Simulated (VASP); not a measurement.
Here is the system:

```
CELL_PARAMETERS angstrom
      2.65824     0.00000     0.00000
      0.00000     2.65824     0.00000
      0.00000     0.00000     3.65404
ATOMIC_POSITIONS crystal
  Co 0.00000 0.00000 0.00000
  Pt 0.50000 0.50000 0.50000
```
Starting moments (μB, in the order of the record's atoms Co Pt): 1.8 0.4.

These are PBEsol GGA, VASP's PBE PAW potentials (set 64) (plane waves; VASP) values and carry that method's errors. Run with 480 eV cut-off, 12×12×10 Γ-centred mesh, first-order Methfessel-Paxton smearing of 0.10 eV, potentials Co Pt.

Each row applies one change to this cell, which was relaxed at other settings and keeps the small stress of the first row; at a fixed cut-off the stress holds a Pulay part, so it need not integrate to ΔE exactly. Stress is in GPa, positive when the cell is compressed.

```tsv
change	ΔE (meV/atom)	σxx	σyy	σzz	largest shear component, with its sign (GPa)	largest force (eV/Å)	moment (μB)
none	0.0	0.22	0.22	-0.05	0.00	0.000	2.22
isotropic strain of +1.0 %	8.3	-6.94	-6.94	-6.82	0.00	0.000	2.26
uniaxial strain of -1.5 % along z	…	…	…	…	…	…	…
biaxial strain of +0.5 % in the xz plane	1.1	-3.05	-1.23	-2.70	0.00	0.000	2.23
atom 2 (Pt) moved by -0.200 Å along x	45.1	1.29	2.04	4.10	0.00	0.931	2.21
biaxial strain of -2.0 % in the xz plane	21.7	15.52	7.10	12.27	0.00	0.000	2.18
biaxial strain of +0.5 % in the yz plane	1.1	-1.23	-3.05	-2.70	0.00	0.000	2.23
atom 1 (Co) moved by -0.075 Å along x	…	…	…	…	…	…	…
```

Question: Fill in the missing entries.

Answer: 
- uniaxial strain of -1.5 % along z, ΔE (meV/atom): 3.3
- uniaxial strain of -1.5 % along z, σxx: 3.30
- uniaxial strain of -1.5 % along z, σyy: 3.30
- uniaxial strain of -1.5 % along z, σzz: 5.50
- uniaxial strain of -1.5 % along z, largest shear component, with its sign (GPa): 0.00
- uniaxial strain of -1.5 % along z, largest force (eV/Å): 0.000
- uniaxial strain of -1.5 % along z, moment (μB): 2.23
- atom 1 (Co) moved by -0.075 Å along x, ΔE (meV/atom): 6.1
- atom 1 (Co) moved by -0.075 Å along x, σxx: 0.40
- atom 1 (Co) moved by -0.075 Å along x, σyy: 0.49
- atom 1 (Co) moved by -0.075 Å along x, σzz: 0.51
- atom 1 (Co) moved by -0.075 Å along x, largest shear component, with its sign (GPa): 0.00
- atom 1 (Co) moved by -0.075 Å along x, largest force (eV/Å): 0.329
- atom 1 (Co) moved by -0.075 Å along x, moment (μB): 2.22

Failed runs are left out, and for metals the shear rows, which the mesh's noise covers.

The compound is CoPt in the L1_0 structure. The spin order is the one that the start imposed; others were not tried in this run.
